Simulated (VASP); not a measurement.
These are HSE06 screened hybrid, VASP's PBE PAW potentials (set 64) (plane waves; VASP) values and carry that method's errors.

The input files of a VASP run:

KPOINTS:
```
kpoints
0
gamma
 1 1 1
0 0 0
```

**POSCAR**
```
Ga36MgN36
1
    4.8683178927    -8.4321738171     0.0000000000
    4.8683178927     8.4321738171     0.0000000000
    0.0000000000     0.0000000000    10.5562839806
Ga N Mg
36 36 1
Direct
  0.2225157980   0.1118173143   0.2548667444
  0.1099431778   0.2214488495   0.0036751902
  0.2178517875   0.1022452653   0.7587797122
  0.0809817510   0.2071090063   0.4850976772
  0.2225157794   0.4440000057   0.2547675670
  0.1099678287   0.5564379652   0.0041644394
  0.2178724827   0.4487277897   0.7587540886
  0.1117554719   0.5544254693   0.5014824674
  0.2222840199   0.7777598854   0.2514833916
  0.1098960947   0.8864628140   0.0042548099
  0.2220307665   0.7775474911   0.7505396054
  0.1118654508   0.8907104483   0.5015207587
  0.5578991974   0.1084244807   0.2423696498
  0.4448943666   0.2214323096   0.0036683523
  0.5544904370   0.1119992989   0.7467294963
  0.4595579140   0.2062364717   0.4846910415
  0.5544459962   0.4437896144   0.2550394528
  0.4448992896   0.5564651164   0.0036481410
  0.5641960161   0.4486123583   0.7588389884
  0.4592392044   0.5854779407   0.4850141807
  0.5578520290   0.7825247990   0.2426564798
  0.4440509837   0.8884717395   0.9958397391
  0.5544585332   0.7755346874   0.7466800631
  0.4425334493   0.8876835971   0.4999595472
  0.8839931104   0.1086138562   0.2426838902
  0.7778829829   0.2221829079   0.9958400948
  0.8910995503   0.1121022943   0.7466859620
  0.7786481103   0.2238007978   0.4999703900
  0.8885220251   0.4440887998   0.2515633052
  0.7798100618   0.5564254891   0.0042534372
  0.8888545810   0.4443232256   0.7505229762
  0.7755248138   0.5543169150   0.5015617512
  0.8885244203   0.7776606164   0.2516139609
  0.7778442059   0.8884811390   0.9959395218
  0.8888604692   0.7776184988   0.7505292217
  0.7784683617   0.8878908522   0.4998845332
  0.2251388293   0.1171238568   0.4459734965
  0.1108196240   0.2220183192   0.1915587955
  0.2214287227   0.1094996128   0.9447980987
  0.1185246349   0.2258868938   0.6871605380
  0.2249947688   0.4413179825   0.4458385937
  0.1114008080   0.5548468836   0.1918413405
  0.2214427411   0.4449423083   0.9447160827
  0.1100094606   0.5563879876   0.6904493599
  0.2212591162   0.7772331261   0.4400088859
  0.1114625245   0.8898469634   0.1919206082
  0.2210210776   0.7769954875   0.9389373476
  0.1099808077   0.8866863441   0.6905135128
  0.5668584912   0.0994013567   0.4285687719
  0.4444362719   0.2219444880   0.1916097500
  0.5546240057   0.1117530915   0.9359955766
  0.4408743776   0.2256050257   0.6874731383
  0.5489555731   0.4408783013   0.4461194705
  0.4444201350   0.5556380352   0.1914895538
  0.5568848090   0.4449733722   0.9448287511
  0.4407226836   0.5480582253   0.6872309223
  0.5663601066   0.7994593000   0.4288783102
  0.4416766950   0.8873352620   0.1824322362
  0.5546472117   0.7758579920   0.9358921289
  0.4435485917   0.8882711157   0.6876440692
  0.8670465138   0.1001077708   0.4289348820
  0.7790310323   0.2246695220   0.1824816766
  0.8906161136   0.1117184592   0.9359212341
  0.7781555668   0.2228345760   0.6876331993
  0.8890451765   0.4450873060   0.4400269027
  0.7763491224   0.5547830042   0.1919381986
  0.8893245777   0.4452941144   0.9389540422
  0.7797786738   0.5564402922   0.6905117758
  0.8890525651   0.7771370851   0.4400798984
  0.7789487239   0.8875377758   0.1825984712
  0.8893289583   0.7769869823   0.9389770548
  0.7781072831   0.8884018984   0.6875952536
  0.3337661070   0.3329287726   0.5895704429
```

INCAR:
```
SYSTEM = Ga36MgN36
PREC = Normal; ENCUT = 400; LREAL = Auto
LASPH = T; ISYM = 0; NELECT = 293.0
EDIFF = 1E-5; NELM = 50; NELMIN = 4
ALGO = Normal; LMAXMIX = 4
ISMEAR = 0; SIGMA = 0.05
GGA = PE; LHFCALC = T; AEXX = 0.25
HFSCREEN = 0.2; PRECFOCK = Fast
ISPIN = 2; MAGMOM = 73*0.0137; NUPDOWN = 1
ISIF = 0
LWAVE = F; LCHARG = F; LORBIT = 10
```

POTCAR, in this order: Ga N Mg (PBE.64 set). Program: vasp_gam. Read from the step before: WAVECAR.

The resulting files:

### OSZICAR
```
       N       E                     dE             d eps       ncg     rms          rms(c)
DAV:   1    -0.505787608038E+03   -0.50579E+03   -0.22407E+01   744   0.123E+01    0.929E+00
DAV:   2    -0.505948577661E+03   -0.16097E+00   -0.77350E-01   858   0.154E+00    0.640E+00
DAV:   3    -0.505901078058E+03    0.47500E-01   -0.25005E-02   876   0.381E-01    0.371E+00
DAV:   4    -0.505880485150E+03    0.20593E-01   -0.15526E-02   858   0.226E-01    0.210E+00
DAV:   5    -0.505874295855E+03    0.61893E-02   -0.42215E-03   858   0.117E-01    0.116E+00
DAV:   6    -0.505872038533E+03    0.22573E-02   -0.93148E-04   849   0.685E-02    0.645E-01
DAV:   7    -0.505871273751E+03    0.76478E-03   -0.37001E-04   858   0.462E-02    0.357E-01
DAV:   8    -0.505871027889E+03    0.24586E-03   -0.11714E-04   867   0.259E-02    0.198E-01
DAV:   9    -0.505870950980E+03    0.76909E-04   -0.40091E-05   669   0.141E-02    0.109E-01
DAV:  10    -0.505870929574E+03    0.21407E-04   -0.15370E-05   462   0.879E-03    0.595E-02
DAV:  11    -0.505870925225E+03    0.43488E-05   -0.67324E-06   444   0.465E-03
   1 F= -.50587093E+03 E0= -.50587093E+03  d E =-.159128E-12  mag=     1.0000
```

**OUTCAR**
```
------------------------ aborting loop because EDIFF is reached ----------------------------------------
  volume of cell :      866.68
      direct lattice vectors                 reciprocal lattice vectors
     4.868317893 -8.432173817  0.000000000     0.102704879 -0.059296690  0.000000000
     4.868317893  8.432173817  0.000000000     0.102704879  0.059296690  0.000000000
     0.000000000  0.000000000 10.556283981     0.000000000  0.000000000  0.094730305
  FREE ENERGIE OF THE ION-ELECTRON SYSTEM (eV)
  ---------------------------------------------------
  free  energy   TOTEN  =      -505.8709252248 eV

  energy  without entropy=     -505.8709252248  energy(sigma->0) =     -505.87092522

  exchange ACFDT corr.  =         0.00000000  see jH, gK, PRB 81, 115126

 total charge

# of ion       s       p       d       tot
------------------------------------------
    1        1.040   1.377   0.372   2.788
    2        1.036   1.401   0.384   2.822
    3        1.054   1.411   0.379   2.844
    4        1.153   1.340   0.360   2.854
    5        1.040   1.377   0.372   2.789
    6        1.034   1.408   0.387   2.828
    7        1.054   1.412   0.379   2.845
    8        1.050   1.382   0.372   2.804
    9        1.042   1.395   0.381   2.818
   10        1.034   1.407   0.386   2.827
   11        1.046   1.422   0.392   2.860
   12        1.050   1.380   0.372   2.802
   13        1.044   1.431   0.398   2.873
   14        1.036   1.400   0.384   2.820
   15        1.050   1.366   0.368   2.784
   16        1.158   1.330   0.357   2.845
   17        1.040   1.376   0.372   2.788
   18        1.036   1.401   0.384   2.822
   19        1.054   1.412   0.379   2.845
   20        1.154   1.338   0.360   2.852
   21        1.044   1.431   0.398   2.873
   22        1.037   1.419   0.392   2.848
   23        1.050   1.365   0.368   2.783
   24        1.049   1.467   0.413   2.929
   25        1.044   1.431   0.398   2.873
   26        1.037   1.418   0.392   2.847
   27        1.050   1.364   0.368   2.782
   28        1.049   1.466   0.412   2.928
   29        1.042   1.395   0.381   2.818
   30        1.034   1.408   0.386   2.828
   31        1.046   1.422   0.392   2.861
   32        1.050   1.380   0.372   2.802
   33        1.042   1.395   0.381   2.818
   34        1.037   1.418   0.392   2.847
   35        1.046   1.422   0.392   2.860
   36        1.049   1.466   0.412   2.926
   37        1.287   2.396   0.000   3.683
   38        1.255   2.441   0.000   3.696
   39        1.248   2.455   0.000   3.703
   40        1.272   2.419   0.000   3.691
   41        1.286   2.397   0.000   3.683
   42        1.253   2.445   0.000   3.698
   43        1.248   2.455   0.000   3.703
   44        1.251   2.457   0.000   3.708
   45        1.256   2.438   0.000   3.694
   46        1.253   2.445   0.000   3.698
   47        1.251   2.450   0.000   3.701
   48        1.251   2.458   0.000   3.708
   49        1.274   2.466   0.000   3.740
   50        1.255   2.441   0.000   3.696
   51        1.254   2.442   0.000   3.696
   52        1.272   2.419   0.000   3.691
   53        1.287   2.395   0.000   3.682
   54        1.255   2.441   0.000   3.696
   55        1.247   2.456   0.000   3.703
   56        1.272   2.419   0.000   3.691
   57        1.273   2.467   0.000   3.740
   58        1.252   2.455   0.000   3.708
   59        1.254   2.442   0.000   3.696
   60        1.261   2.435   0.000   3.696
   61        1.272   2.467   0.000   3.740
   62        1.252   2.455   0.000   3.707
   63        1.254   2.442   0.000   3.696
   64        1.261   2.435   0.000   3.696
   65        1.256   2.439   0.000   3.695
   66        1.253   2.445   0.000   3.699
   67        1.251   2.449   0.000   3.700
   68        1.251   2.457   0.000   3.708
   69        1.256   2.439   0.000   3.694
   70        1.252   2.455   0.000   3.707
   71        1.251   2.450   0.000   3.701
   72        1.261   2.435   0.000   3.696
   73        0.177   0.224   0.096   0.497
--------------------------------------------------
tot         83.422 138.562  13.884 235.868

 magnetization (x)

# of ion       s       p       d       tot
------------------------------------------
    1        0.004   0.000   0.000   0.004
    2        0.005  -0.001  -0.000   0.004
    3        0.016   0.010   0.000   0.025
    4       -0.000   0.003   0.001   0.003
    5        0.004   0.000   0.000   0.004
    6        0.002  -0.000   0.000   0.002
    7        0.015   0.009   0.000   0.025
    8        0.004  -0.000  -0.000   0.004
    9        0.002  -0.000   0.000   0.002
   10        0.002  -0.000   0.000   0.002
   11        0.010   0.006  -0.000   0.016
   12        0.004  -0.000  -0.000   0.004
...
```
(Selected blocks of OUTCAR.)

**OUTCAR**
```
 val. band max:        6.5254719876   @ k =   0.0000   0.0000   0.0000

 cond. band min:       7.0352976735   @ k =   0.0000   0.0000   0.0000


 Fermi energy:         6.7768406237

 spin component 1

 k-point     1 :       0.0000    0.0000    0.0000
  band No.  band energies     occupation
      1     -15.1951      1.00000
      2     -14.2990      1.00000
      3     -14.2620      1.00000
      4     -13.9084      1.00000
      5     -13.8229      1.00000
      6     -13.8078      1.00000
      7     -13.8076      1.00000
      8     -13.8014      1.00000
      9     -13.7980      1.00000
     10     -13.2561      1.00000
     11     -13.1518      1.00000
     12     -13.1268      1.00000
     13     -13.1224      1.00000
     14     -13.1145      1.00000
     15     -13.1122      1.00000
     16     -13.1119      1.00000
     17     -13.0822      1.00000
     18     -13.0816      1.00000
     19     -13.0734      1.00000
     20     -13.0711      1.00000
     21     -13.0641      1.00000
     22     -12.8537      1.00000
     23     -12.4048      1.00000
     24     -12.4015      1.00000
     25     -12.3373      1.00000
     26     -12.3363      1.00000
     27     -12.3278      1.00000
     28     -12.3257      1.00000
     29     -12.3043      1.00000
     30     -12.3032      1.00000
     31     -12.2286      1.00000
     32     -12.2082      1.00000
     33     -12.1996      1.00000
     34     -12.1990      1.00000
     35     -12.1648      1.00000
     36     -12.1637      1.00000
     37      -5.3938      1.00000
     38      -4.5630      1.00000
     39      -4.5597      1.00000
     40      -4.5499      1.00000
     41      -4.5498      1.00000
     42      -4.3422      1.00000
     43      -4.3387      1.00000
     44      -4.3217      1.00000
     45      -4.2665      1.00000
     46      -4.2622      1.00000
     47      -4.2606      1.00000
     48      -4.0543      1.00000
     49      -4.0539      1.00000
...
```

The cell is charged, with a uniform compensating background. The supercell is sampled at Γ alone, which is coarse: total energies, pressure and levels can be off, energies of defects by several tenths of an eV.

The cell is a supercell with a defect, built from GaN (wurtzite): Mg_i, charge -3. Interstitial Mg is a donor, so at this charge the surplus electrons fill levels above GaN's valence band. The "val. band max" and "cond. band min" in OUTCAR are thus only the highest filled and lowest empty levels, not the host's band edges, and their distance isn't GaN's gap. The charge state is a formal one, not a stable state of an isolated defect. The cell's shape comes from a PBE relaxation.
